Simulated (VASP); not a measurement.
Method: PBEsol GGA, VASP's PBE PAW potentials (set 64) (plane waves; VASP).

VASP input:

INCAR:
```
# general
SYSTEM  =  Mg2Si
PREC    =  Accurate
ENCUT   =  520
LREAL   =  F   # projection in real space or not
LASPH   =  T

# electronic loop
EDIFF   =  1E-7
NELM    =  100
ALGO    =  Normal   # blocked Davidson

# smearing
ISMEAR  =  -5

# functional
GGA     =  PS

# ions
ISIF    =  2   # forces and stress, cell fixed

# output
LWAVE   =  F
LCHARG  =  T
LORBIT  =  11
NEDOS   =  601   # DOS grid
```

File KPOINTS:
```
Automatic mesh
0
Gamma
8 8 8
0 0 0
```

**POSCAR**
```
Mg2Si
1
   -0.0000000000     3.1613015048     3.1613015048
    3.1613015048    -0.0000000000     3.1613015048
    3.1613015048     3.1613015048    -0.0000000000
Mg Si
2 1
Direct
  0.2500000000   0.2500000000   0.2500000000
  0.7500000000   0.7500000000   0.7500000000
  0.0000000000   1.0000000000   0.0000000000
```

POTCAR, in this order: Mg Si (PBE.64 set). Program: vasp_std.

**Question.** What does the run give for the energy per atom (σ→0), band gap (on the k-mesh)?

**Answer.** 
The energy per atom (σ→0) is -3.223 eV/atom and the band gap (on the k-mesh) is 0.11 eV.

OSZICAR:
```
...
DAV:   7    -0.967212830481E+01    0.73590E-01   -0.37287E-01   592   0.268E+00    0.881E-01
DAV:   8    -0.966898183041E+01    0.31465E-02   -0.91542E-03   528   0.699E-01    0.204E-01
DAV:   9    -0.966896092868E+01    0.20902E-04   -0.18008E-04   664   0.884E-02    0.131E-01
DAV:  10    -0.966898078101E+01   -0.19852E-04   -0.62077E-05   544   0.446E-02    0.597E-02
DAV:  11    -0.966897848443E+01    0.22966E-05   -0.47135E-06   624   0.117E-02    0.175E-02
DAV:  12    -0.966897807518E+01    0.40926E-06   -0.13535E-06   536   0.575E-03    0.122E-03
DAV:  13    -0.966897807195E+01    0.32331E-08   -0.58911E-08   376   0.146E-03
   1 F= -.96689781E+01 E0= -.96689781E+01  d E =0.000000E+00
```

The compound is Mg2Si in the antifluorite structure. It was relaxed first.
